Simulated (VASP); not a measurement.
Computed with PBE GGA, VASP's PBE PAW potentials (set 64) (plane waves; VASP).

Input for VASP

### POSCAR
```
HgS
1
    0.0000000000     3.0007594848     3.0007594848
    3.0007594848    -0.0000000000     3.0007594848
    3.0007594848     3.0007594848    -0.0000000000
Hg S
1 1
Direct
  0.0000000000   0.0000000000   0.0000000000
  0.7500000000   0.7500000000   0.7500000000
```

**INCAR**
```
! general
SYSTEM =HgS
PREC   =Accurate
ENCUT  =480
LREAL  =.FALSE.
LASPH  =.TRUE.

! electronic loop
EDIFF  =1E-6
NELM   =100
ALGO   =Normal
LMAXMIX=6

! smearing
ISMEAR =1
SIGMA  =0.1

! functional
GGA    =PE

! ions
IBRION =2
NSW    =60
ISIF   =3
EDIFFG =-0.01

! output
LWAVE  =.FALSE.
LCHARG =.FALSE.
```

File KPOINTS:
```
Automatic
0
Gamma
10 10 10
```

POTCAR, in this order: Hg S (PBE.64 set). Program: vasp_std.

Output of the run:

File OSZICAR:
```
       N       E                     dE             d eps       ncg     rms          rms(c)
DAV:   1     0.105499594157E+03    0.10550E+03   -0.84702E+03  1270   0.116E+03
DAV:   2    -0.169968968244E+00   -0.10567E+03   -0.99994E+02  1352   0.270E+02
DAV:   3    -0.496564274759E+01   -0.47957E+01   -0.47678E+01  1502   0.591E+01
DAV:   4    -0.500420501219E+01   -0.38562E-01   -0.38554E-01  1357   0.550E+00
DAV:   5    -0.500480812926E+01   -0.60312E-03   -0.60311E-03  1492   0.681E-01    0.924E+00
DAV:   6    -0.456270980807E+01    0.44210E+00   -0.94321E-01  1823   0.149E+01    0.718E+00
DAV:   7    -0.455772909509E+01    0.49807E-02   -0.17279E-01  1267   0.341E+00    0.346E+00
DAV:   8    -0.455594180317E+01    0.17873E-02   -0.18855E-02  1332   0.200E+00    0.270E-01
DAV:   9    -0.455554432889E+01    0.39747E-03   -0.30503E-03  1422   0.917E-01    0.882E-02
DAV:  10    -0.455558006471E+01   -0.35736E-04   -0.28009E-04  1302   0.205E-01    0.742E-02
DAV:  11    -0.455558495015E+01   -0.48854E-05   -0.21402E-05  1397   0.378E-02    0.774E-02
DAV:  12    -0.455558516077E+01   -0.21062E-06   -0.59598E-07   801   0.604E-03
   1 F= -.45555852E+01 E0= -.45556480E+01  d E =-.455559E+01
```

File OUTCAR:
```
------------------------ aborting loop because EDIFF is reached ----------------------------------------
  FORCE on cell =-STRESS in cart. coord.  units (eV):
  Direction    XX          YY          ZZ          XY          YZ          ZX
  --------------------------------------------------------------------------------------
  Total        0.0154183      0.0154183      0.0154183      0.0000000      0.0000000      0.0000000
  in kB        0.4571128      0.4571128      0.4571128      0.0000000      0.0000000      0.0000000
  external PRESSURE =       0.4571128 kB  Pullay stress =       0.0000000 kB
  volume of cell :       54.04
      direct lattice vectors                 reciprocal lattice vectors
     0.000000000  3.000759485  3.000759485    -0.166624484  0.166624484  0.166624484
     3.000759485  0.000000000  3.000759485     0.166624484 -0.166624484  0.166624484
     3.000759485  3.000759485  0.000000000     0.166624484  0.166624484 -0.166624484
  FREE ENERGIE OF THE ION-ELECTRON SYSTEM (eV)
  ---------------------------------------------------
  free  energy   TOTEN  =        -4.5555851608 eV

  energy  without entropy=       -4.5557736773  energy(sigma->0) =       -4.55564800

 reached required accuracy - stopping structural energy minimisation
```
(Selected blocks of OUTCAR.)

The compound is HgS in the zinc blende structure, metacinnabar; cinnabar is the stable form. It was relaxed first, which changed the volume by +8 %. The start is the result of an earlier pass.
